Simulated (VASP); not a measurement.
Calculation: LDA (Ceperley-Alder, Perdew-Zunger), VASP's LDA PAW potentials (set 64) (plane waves; VASP 6.6.1).

Gaps are without spin-orbit coupling.

```yaml
volume_per_atom: 10.30 Å³/atom
band gap (over mesh and band path): 3.73 eV
smallest direct gap (over mesh and band path): 3.73 eV
hill_bulk_modulus: 289 GPa
hill_shear_modulus: 129 GPa
```

Question: Which relaxed crystal gives these values?
(A) Sr2HN, R-3m (166)
(B) MoS2, P6_3/mmc (194)
(C) AlP, F-43m (216)
(D) HfO2, Fm-3m (225)

Answer: D, HfO2, Fm-3m (225)
